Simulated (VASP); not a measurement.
Output of a VASP run:

**OSZICAR**
```
       N       E                     dE             d eps       ncg     rms          rms(c)
DAV:   1     0.845095751835E+02    0.84510E+02   -0.82469E+03   754   0.135E+03
DAV:   2    -0.859196879079E+00   -0.85369E+02   -0.84115E+02   764   0.300E+02
DAV:   3    -0.754857954023E+01   -0.66894E+01   -0.65306E+01  1004   0.821E+01
DAV:   4    -0.772074107495E+01   -0.17216E+00   -0.17213E+00   923   0.145E+01
DAV:   5    -0.772589402733E+01   -0.51530E-02   -0.51606E-02  1047   0.220E+00    0.319E+00
DAV:   6    -0.748893325797E+01    0.23696E+00   -0.27309E-01   919   0.226E+00    0.179E+00
DAV:   7    -0.742696063225E+01    0.61973E-01   -0.21841E-01   884   0.312E+00    0.473E-01
DAV:   8    -0.742841280807E+01   -0.14522E-02   -0.15570E-02   894   0.170E+00    0.164E-01
DAV:   9    -0.742861434006E+01   -0.20153E-03   -0.13581E-03   894   0.513E-01    0.333E-02
DAV:  10    -0.742861142459E+01    0.29155E-05   -0.11321E-04   893   0.781E-02    0.151E-02
DAV:  11    -0.742862608031E+01   -0.14656E-04   -0.47792E-05   794   0.621E-02    0.100E-02
DAV:  12    -0.742862613794E+01   -0.57635E-07   -0.97292E-07   969   0.119E-02
   1 F= -.69363195E+01 E0= -.69365106E+01  d E =-.693632E+01
       N       E                     dE             d eps       ncg     rms          rms(c)
DAV:   1    -0.750794078720E+01   -0.79315E-01   -0.17084E+00   939   0.214E+01    0.151E+00
DAV:   2    -0.743801960992E+01    0.69921E-01   -0.13526E-01   909   0.618E+00    0.664E-01
DAV:   3    -0.742439915926E+01    0.13620E-01   -0.34270E-02   959   0.297E+00    0.134E-01
DAV:   4    -0.742345419584E+01    0.94496E-03   -0.15422E-03   829   0.365E-01    0.358E-02
DAV:   5    -0.742338128081E+01    0.72915E-04   -0.81256E-05  1097   0.690E-02    0.141E-02
DAV:   6    -0.742335927308E+01    0.22008E-04   -0.28734E-05   845   0.830E-02    0.449E-03
DAV:   7    -0.742336052619E+01   -0.12531E-05   -0.14385E-06  1143   0.110E-02    0.272E-03
DAV:   8    -0.742335974662E+01    0.77957E-06   -0.16335E-07   714   0.292E-03    0.709E-04
DAV:   9    -0.742335966179E+01    0.84825E-07   -0.15040E-08   457   0.149E-03
   2 F= -.69420493E+01 E0= -.69422784E+01  d E =-.572977E-02
```

File OUTCAR:
```
------------------------ aborting loop because EDIFF is reached ----------------------------------------
  FORCE on cell =-STRESS in cart. coord.  units (eV):
  Direction    XX          YY          ZZ          XY          YZ          ZX
  --------------------------------------------------------------------------------------
  Total        0.4722010      0.4722010      0.4722010      0.0000000      0.0000000     -0.0000000
  in kB        9.8107364      9.8107364      9.8107364      0.0000000      0.0000000     -0.0000000
  external PRESSURE =      -0.1892636 kB  Pullay stress =      10.0000000 kB
  volume of cell :       77.11
      direct lattice vectors                 reciprocal lattice vectors
    -0.000000000  3.378329037  3.378329037    -0.148002162  0.148002162  0.148002162
     3.378329037  0.000000000  3.378329037     0.148002162 -0.148002162  0.148002162
     3.378329037  3.378329037 -0.000000000     0.148002162  0.148002162 -0.148002162
  FREE ENERGIE OF THE ION-ELECTRON SYSTEM (eV)
  ---------------------------------------------------
  free  energy   TOTEN  =        -7.4233596618 eV

  energy  without entropy=       -7.4240470272  energy(sigma->0) =       -7.42358878
  enthalpy is  TOTEN    =        -6.9420492558 eV   P V=        0.4813104060

 reached required accuracy - stopping structural energy minimisation
```
(Selected blocks of OUTCAR.)

POSCAR:
```
Mg2Sn
1
    0.0000000000     3.4038631835     3.4038631835
    3.4038631835     0.0000000000     3.4038631835
    3.4038631835     3.4038631835     0.0000000000
Mg Sn
2 1
Direct
  0.2500000000   0.2500000000   0.2500000000
  0.7500000000   0.7500000000   0.7500000000
  0.0000000000   0.0000000000   0.0000000000
```

**Question.** Write an INCAR and KPOINTS that could have produced this output.

**Answer.** One answer among several that fit: the input of the run itself, PBE GGA, plane waves, VASP's PBE PAW potentials (set 64).

### KPOINTS
```
Automatic mesh
0
Gamma
8 8 8
0 0 0
```

### INCAR
```
SYSTEM = Mg2Sn
PREC = Accurate; ENCUT = 480; LREAL = F
LASPH = T
EDIFF = 1E-7; NELM = 100; ALGO = Normal
LMAXMIX = 4
ISMEAR = 1; SIGMA = 0.1
GGA = PE
IBRION = 2; NSW = 40; ISIF = 3
EDIFFG = -0.01; PSTRESS = 10
LWAVE = F; LCHARG = F
```

POTCAR, in this order: Mg Sn_d (PBE.64 set). Program: vasp_std.

Energy and stress use the plane-wave basis of the starting cell.

The compound is Mg2Sn in the antifluorite structure. This run relaxes it under an external pressure of 1 GPa. Symmetry was kept, so distortions that lower it aren't found.
